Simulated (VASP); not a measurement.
## TiSe: vacancies and antisites compared

Which native defect is cheapest in TiSe, and how does that change with the growth condition? The start is a cell from a database of measured crystal structures.

Calculated with VASP 6.6.1; PBEsol, no spin polarisation; plane waves and PAW (Se, Ti), in the first sound run; inputs show where later runs differ.

## (1) The host crystal

It takes space group Pnma (No. 62, orthorhombic). Conventional cell: a = 6.462 Å, b = 3.494 Å, c = 6.222 Å, α = 90.00°, β = 90.00°, γ = 90.00°. Se has 6 Ti at 2.52 to 2.78 Å nearest. Nearest to Ti lie 6 Se at 2.52 to 2.78 Å. Farther neighbours and most contacts between anions are not listed.

Structure file:

```xyz
8
Lattice="6.4620 0.0000 0.0000 0.0000 3.4940 0.0000 0.0000 0.0000 6.2220" Properties=species:S:1:pos:R:3 pbc="T T T"
Se    5.0404    2.6205    3.6088
Se    4.6526    0.8735    0.4978
Se    1.8094    2.6205    5.7242
Se    1.4216    0.8735    2.6132
Ti    6.3974    2.6205    1.1822
Ti    3.2956    0.8735    4.2932
Ti    3.1664    2.6205    1.9288
Ti    0.0646    0.8735    5.0398
```

## (2) Relaxing the host crystal

The later steps need the crystal at this functional's own lattice; a raised cutoff keeps the stress reliable while the cell changes.

File INCAR:

```
SYSTEM = TiSe
PREC = Accurate
ENCUT = 350
EDIFF = 1E-06
NELM = 120
ISMEAR = 0
SIGMA = 0.05
LREAL = .FALSE.
ALGO = Normal
GGA = PS
NBANDS = 28
LORBIT = 11
LWAVE = .FALSE.
LCHARG = .FALSE.
KPAR = 4
NCORE = 2
IBRION = 2
NSW = 40
ISIF = 3
EDIFFG = -0.02
POTIM = 0.4
```

File POSCAR:

```
TiSe
1.0
    6.4620000000      0.0000000000      0.0000000000
    0.0000000000      3.4940000000      0.0000000000
    0.0000000000      0.0000000000      6.2220000000
Se Ti
4 4
Direct
    0.7800000000      0.7500000000      0.5800000000
    0.7200000000      0.2500000000      0.0800000000
    0.2800000000      0.7500000000      0.9200000000
    0.2200000000      0.2500000000      0.4200000000
    0.9900000000      0.7500000000      0.1900000000
    0.5100000000      0.2500000000      0.6900000000
    0.4900000000      0.7500000000      0.3100000000
    0.0100000000      0.2500000000      0.8100000000
```

File KPOINTS:

```
Automatic mesh
0
Gamma
3 5 3
0 0 0
```

Potentials, in the order of the species: Se and Ti (PBE family, release 64).

On the command line:

```
$ mpirun -np 8 vasp_std
```

Log:

```text
[banner, memory and clock lines left out]
running    8 mpi-ranks, on    1 nodes
 distrk:  each k-point on    2 cores,    4 groups
 distr:  one band on    2 cores,    1 groups

 POSCAR found type information on POSCAR SeTi
 POSCAR found :  2 types and       8 ions
|                                                                             |
|               ----> ADVICE to this user running VASP <----                  |
|                                                                             |
|     You enforced a specific xc type in the INCAR file but a different       |
|     [... a line on the potential file left out ...]
|     I HOPE YOU KNOW WHAT YOU ARE DOING!                                     |
|                                                                             |

 LDA part: xc-table for (Slater+PW92), standard interpolation
 POSCAR, INCAR and KPOINTS ok, starting setup
 FFT: planning ... GRIDC
 FFT: planning ... GRID_SOFT
 FFT: planning ... GRID
 WAVECAR not read
 entering main loop
       N       E                     dE             d eps       ncg     rms          rms(c)
DAV:   1     0.240600031790E+03    0.24060E+03   -0.11244E+04   672   0.921E+02
DAV:   2    -0.179963969407E+02   -0.25860E+03   -0.25096E+03   696   0.245E+02
DAV:   3    -0.621076181619E+02   -0.44111E+02   -0.43304E+02  1008   0.978E+01
DAV:   4    -0.637753621844E+02   -0.16677E+01   -0.16618E+01   896   0.203E+01
DAV:   5    -0.638031510619E+02   -0.27789E-01   -0.27765E-01   892   0.264E+00    0.273E+01
DAV:   6    -0.583760306596E+02    0.54271E+01   -0.33786E+01   916   0.319E+01    0.765E+00
DAV:   7    -0.581074007050E+02    0.26863E+00   -0.15663E+00   928   0.749E+00    0.493E+00
DAV:   8    -0.580419701980E+02    0.65431E-01   -0.39731E-01   780   0.342E+00    0.513E-01
DAV:   9    -0.580386792252E+02    0.32910E-02   -0.35956E-02   908   0.899E-01    0.423E-01
DAV:  10    -0.580381984148E+02    0.48081E-03   -0.27950E-03   832   0.281E-01    0.143E-01
DAV:  11    -0.580381197258E+02    0.78689E-04   -0.53575E-04   796   0.121E-01    0.462E-02
DAV:  12    -0.580381172640E+02    0.24618E-05   -0.11833E-04   896   0.485E-02    0.249E-02
DAV:  13    -0.580381120474E+02    0.52166E-05   -0.16220E-05   932   0.226E-02    0.921E-03
DAV:  14    -0.580381112158E+02    0.83165E-06   -0.24775E-06   604   0.771E-03
   1 F= -.58038111E+02 E0= -.58036206E+02  d E =-.580381E+02
 curvature:   0.00 expect dE= 0.000E+00 dE for cont linesearch  0.000E+00
 trial: gam= 0.00000 g(F)=  0.460E-01 g(S)=  0.171E+00 ort = 0.000E+00 (trialstep = 0.100E+01)
 search vector abs. value=  0.217E+00
 bond charge predicted
       N       E                     dE             d eps       ncg     rms          rms(c)
DAV:   1    -0.583538874449E+02   -0.31578E+00   -0.79009E+00   672   0.148E+01    0.359E+00
DAV:   2    -0.581858725261E+02    0.16801E+00   -0.43444E-01   888   0.361E+00    0.218E+00
DAV:   3    -0.581388496335E+02    0.47023E-01   -0.14985E-01   728   0.192E+00    0.542E-01
DAV:   4    -0.581383171223E+02    0.53251E-03   -0.37976E-03   948   0.322E-01    0.391E-01
DAV:   5    -0.581381191998E+02    0.19792E-03   -0.13602E-03   832   0.192E-01    0.638E-02
DAV:   6    -0.581380324198E+02    0.86780E-04   -0.43884E-04   912   0.102E-01    0.184E-02
DAV:   7    -0.581380241799E+02    0.82399E-05   -0.24778E-05   880   0.259E-02    0.737E-03
DAV:   8    -0.581380232254E+02    0.95447E-06   -0.42381E-06   720   0.126E-02
   2 F= -.58138023E+02 E0= -.58136649E+02  d E =-.999120E-01
[...]
3 F= -.58139289E+02 E0= -.58137889E+02  d E =-.101178E+00
[...]
4 F= -.58168273E+02 E0= -.58166894E+02  d E =-.289841E-01
[...]
5 F= -.58168562E+02 E0= -.58167103E+02  d E =-.292730E-01
[...]
6 F= -.58169477E+02 E0= -.58168042E+02  d E =-.914539E-03
[...]
7 F= -.58169480E+02 E0= -.58168046E+02  d E =-.917387E-03
 curvature:  -0.54 expect dE=-0.229E-03 dE for cont linesearch -0.164E-07
 trial: gam= 0.23869 g(F)=  0.162E-03 g(S)=  0.265E-03 ort = 0.734E-05 (trialstep = 0.102E+01)
 search vector abs. value=  0.531E-03
 bond charge predicted
       N       E                     dE             d eps       ncg     rms          rms(c)
DAV:   1    -0.581697936785E+02   -0.31391E-03   -0.16980E-02   672   0.611E-01    0.852E-02
DAV:   2    -0.581697671653E+02    0.26513E-04   -0.92726E-04   880   0.186E-01    0.676E-02
DAV:   3    -0.581697457759E+02    0.21389E-04   -0.48707E-05   824   0.435E-02    0.305E-02
DAV:   4    -0.581697404672E+02    0.53087E-05   -0.15971E-05   892   0.177E-02    0.886E-03
DAV:   5    -0.581697406149E+02   -0.14768E-06   -0.78607E-07   420   0.571E-03
   8 F= -.58169741E+02 E0= -.58168292E+02  d E =-.261047E-03
 trial-energy change:   -0.000261  1 .order   -0.000254   -0.000436   -0.000072
 step:   1.1948(harm=  1.2185)  dis= 0.00160  next Energy=   -58.169747 (dE=-0.267E-03)
 reached required accuracy - stopping structural energy minimisation
```

Wall time 22 s (8 MPI ranks of AMD EPYC 7R43, shared host); peak memory 1.4 GiB; 2.8 min of CPU time.

Lines that name or quote the potential files are left out of all logs, and their timing lines are given in words.

From OUTCAR (step 2):

```text
ion  position               nearest neighbor table
   1  0.780  0.750  0.580-   7 2.52   6 2.56   6 2.56   8 2.70   8 2.70   5 2.78
   2  0.720  0.250  0.080-   8 2.52   5 2.56   5 2.56   7 2.70   7 2.70   6 2.78
   3  0.280  0.750  0.920-   5 2.52   8 2.56   8 2.56   6 2.70   6 2.70   7 2.78
   4  0.220  0.250  0.420-   6 2.52   7 2.56   7 2.56   5 2.70   5 2.70   8 2.78
   5  0.990  0.750  0.190-   3 2.52   2 2.56   2 2.56   4 2.70   4 2.70   1 2.78   8 2.94   8 2.94

  LATTYP: Found a simple orthorhombic cell.
 ALAT       =     3.4940000000
 B/A-ratio  =     1.7807670292
 C/A-ratio  =     1.8494562106

 Subroutine GETGRP returns: Found  8 space group operations
 (whereof  2 operations were pure point group operations)

The static configuration has the point symmetry S_2 .
 The point group associated with its full space group is D_2h.

 Found     12 irreducible k-points:

   k-points           NKPTS =     12   k-points in BZ     NKDIM =     12   number of bands    NBANDS=     28

   dimension x,y,z NGX =    40 NGY =   24 NGZ =   40
   dimension x,y,z NGXF=    80 NGYF=   48 NGZF=   80

   ENCUT  =  350.0 eV  25.72 Ry    5.07 a.u.   9.86  5.33  9.49*2*pi/ulx,y,z

   NELECT =      40.0000    total number of electrons

 k-points in reciprocal lattice and weights: Automatic mesh
   0.00000000  0.00000000  0.00000000       0.022
   0.33333333  0.00000000  0.00000000       0.044
   0.00000000  0.20000000  0.00000000       0.044
   0.33333333  0.20000000  0.00000000       0.089
   0.00000000  0.40000000  0.00000000       0.044
   0.33333333  0.40000000  0.00000000       0.089
   0.00000000  0.00000000  0.33333333       0.044
   0.33333333  0.00000000  0.33333333       0.089
   0.00000000  0.20000000  0.33333333       0.089
   0.33333333  0.20000000  0.33333333       0.178
   0.00000000  0.40000000  0.33333333       0.089
   0.33333333  0.40000000  0.33333333       0.178

 average (electrostatic) potential at core
       1 -53.3002       2 -53.3002       3 -53.3002       4 -53.3002       5 -24.0658
       6 -24.0658       7 -24.0658       8 -24.0658

 E-fermi :   5.8157

 k-point     1 :       0.0000    0.0000    0.0000
  band No.  band energies     occupation
    ...
     16       4.0992      2.00000
     17       4.2152      2.00000
     18       4.6049      2.00000
     19       5.3134      2.00000
     20       5.5561      2.00000
     21       5.8907      0.03395
     22       6.1122      0.00000
     23       6.3037      0.00000
     24       6.6601      0.00000
     25       7.1253      0.00000
    ...

 k-point     2 :       0.3333    0.0000    0.0000
  band No.  band energies     occupation
    ...
     15       3.4569      2.00000
     16       3.8248      2.00000
     17       4.4555      2.00000
     18       4.9886      2.00000
     19       5.2800      2.00000
     20       6.0574      0.00000
     21       6.2050      0.00000
     22       6.2536      0.00000
     23       6.3289      0.00000
     24       6.5120      0.00000
    ...

 k-point     3 :       0.0000    0.2000    0.0000
  band No.  band energies     occupation
    ...
     15       2.8015      2.00000
     16       3.3073      2.00000
     17       4.6022      2.00000
     18       5.2360      2.00000
     19       5.6168      2.00000
     20       5.8450      0.40624
     21       5.9255      0.00189
     22       6.1020      0.00000
     23       6.3638      0.00000
     24       6.7502      0.00000
    ...

  Total        0.0112786     -0.0837776      0.0872140      0.0000000      0.0000000      0.0000000
  in kB        0.1339920     -0.9952943      1.0361190      0.0000000      0.0000000      0.0000000
  external PRESSURE =       0.0582722 kB  Pullay stress =       0.0000000 kB

  energy-cutoff  :      350.00
  volume of cell :      134.86
      direct lattice vectors                 reciprocal lattice vectors
     6.377981055  0.000000000  0.000000000     0.156789428  0.000000000  0.000000000
     0.000000000  3.421905498 -0.000000000     0.000000000  0.292234838  0.000000000
     0.000000000 -0.000000000  6.179252136     0.000000000  0.000000000  0.161831882

 POSITION                                       TOTAL-FORCE (eV/Angst)
 -----------------------------------------------------------------------------------
      4.99966      2.56643      3.58121         0.002556      0.000000     -0.005498
      4.56731      0.85548      0.49158        -0.002556      0.000000     -0.005498
      1.81067      2.56643      5.68767         0.002556     -0.000000      0.005498
      1.37832      0.85548      2.59804        -0.002556     -0.000000      0.005498
      6.33858      2.56643      1.20350         0.004510     -0.000000      0.008575
      3.22839      0.85548      4.29312        -0.004510     -0.000000      0.008575
      3.14959      2.56643      1.88613         0.004510      0.000000     -0.008575
      0.03940      0.85548      4.97576        -0.004510      0.000000     -0.008575
 -----------------------------------------------------------------------------------
    total drift:                                0.000000      0.000000      0.000000

  FREE ENERGIE OF THE ION-ELECTRON SYSTEM (eV)
  ---------------------------------------------------
  free  energy   TOTEN  =       -58.1697406149 eV

  energy  without entropy=      -58.1668427943  energy(sigma->0) =      -58.16829170

 reached required accuracy - stopping structural energy minimisation

 total charge
# of ion       s       p       d       tot
------------------------------------------
    1        1.437   2.451   0.073   3.961
    2        1.437   2.451   0.073   3.961
    3        1.437   2.451   0.073   3.961
    4        1.437   2.451   0.073   3.961
    5        0.389   0.569   2.637   3.596
    6        0.389   0.569   2.637   3.596
    7        0.389   0.569   2.637   3.596
    8        0.389   0.569   2.637   3.596
--------------------------------------------------
tot          7.305  12.083  10.839  30.227

[... 3 further parts left out ...]
```

CONTCAR:

```
TiSe
   1.00000000000000
     6.3779810549852467    0.0000000000000000    0.0000000000000000
     0.0000000000000000    3.4219054976703180   -0.0000000000000000
     0.0000000000000000   -0.0000000000000000    6.1792521359706303
  Se              Ti
     4     4
Direct
     0.7838943715522213    0.7500000000000000    0.5795540228609078
     0.7161056284477787    0.2500000000000000    0.0795540228609080
     0.2838943715522213    0.7500000000000000    0.9204459771390922
     0.2161056284477787    0.2500000000000000    0.4204459771390919
     0.9938219585710351    0.7500000000000000    0.1947639890090561
     0.5061780414289649    0.2500000000000000    0.6947639890090561
     0.4938219585710349    0.7500000000000000    0.3052360109909439
     0.0061780414289650    0.2500000000000000    0.8052360109909439
```

This run has no spin polarisation, so a moment on Ti, if there is one, isn't seen. The k-mesh is coarse for a metal. LASPH is off, so gradient terms of the non-spherical density inside the spheres are left out; for open d or f shells this can shift gaps and moments. The PAW data sets were made with PBE, which is usual practice but a small mismatch for other functionals. The data set Ti keeps the semicore shell frozen, which is cheaper and a little less accurate. The run keeps the 8 symmetry operations of its start, so it cannot find a distortion of lower symmetry.

Relaxation path:

| step | energy less that of the first step (eV) | largest force (eV/Å) | pressure (GPa) | volume (Å³) |
| --- | --- | --- | --- | --- |
| 1 | 0.0000 | 0.4609 | -3.84 | 140.48 |
| 2 | -0.0999 | 0.3790 | 1.70 | 133.74 |
| 3 | -0.1012 | 0.3907 | 1.10 | 134.38 |
| 4 | -0.1302 | 0.0740 | 0.33 | 134.54 |
| 5 | -0.1305 | 0.0595 | 0.25 | 134.56 |
| 6 | -0.1314 | 0.0252 | -0.12 | 134.97 |
| 7 | -0.1314 | 0.0232 | -0.14 | 135.00 |
| 8 | -0.1316 | 0.0097 | 0.01 | 134.86 |

| conventional cell, symmetrised | before | after | change |
| --- | --- | --- | --- |
| a (Å) | 6.462 | 6.378 | -1.3 % |
| b (Å) | 3.494 | 3.422 | -2.1 % |
| c (Å) | 6.222 | 6.179 | -0.7 % |
| volume (Å³/atom) | 17.56 | 16.86 | -4.0 % |

The atoms that moved most (Å, as changes of fractional coordinates times the final cell):

| atom | dx | dy | dz | length |
| --- | --- | --- | --- | --- |
| Ti6 | -0.024 | 0.000 | 0.029 | 0.038 |
| Ti8 | -0.024 | 0.000 | -0.029 | 0.038 |
| Ti7 | 0.024 | 0.000 | -0.029 | 0.038 |
| Ti5 | 0.024 | 0.000 | 0.029 | 0.038 |
| Se4 | -0.025 | 0.000 | 0.003 | 0.025 |
| Se3 | 0.025 | 0.000 | 0.003 | 0.025 |
| Se2 | -0.025 | 0.000 | -0.003 | 0.025 |
| Se1 | 0.025 | 0.000 | -0.003 | 0.025 |

Final coordinates:

```xyz
8
Lattice="6.3780 0.0000 0.0000 0.0000 3.4219 0.0000 0.0000 0.0000 6.1793" Properties=species:S:1:pos:R:3 pbc="T T T"
Se    4.9997    2.5664    3.5812
Se    4.5673    0.8555    0.4916
Se    1.8107    2.5664    5.6877
Se    1.3783    0.8555    2.5980
Ti    6.3386    2.5664    1.2035
Ti    3.2284    0.8555    4.2931
Ti    3.1496    2.5664    1.8861
Ti    0.0394    0.8555    4.9758
```

This step gave:

- electronic cycles: 57
- electrons: 40
- free energy (TOTEN): -58.1697 eV
- energy at zero smearing: -58.1683 eV
- Fermi energy: 5.816 eV
- labelled metallic, from the levels on this mesh: yes

The run ended after 8 ionic steps, 0.132 eV below its first step, once forces and stress met EDIFFG = -0.02.

(Part 1 of 9 ends here.)

[Lines on the potential files, build, host, timing and source positions are cut from VASP's logs without a mark.]

[Logs are printed without paths, hosts, clocks, repeated set-up lines and the standing remarks that a program may print on its own settings, such as how far it seeks lower states.]

[Hosts, paths, dates, database ids (printed as entryN), source tags and the programs' standing remarks are cut or masked in the printed files.]

[In band tables of VASP the shares of atoms and orbitals are scaled to a sum of 1 inside the atoms' spheres.]

[Runs that stopped without an error message from VASP are left out.]
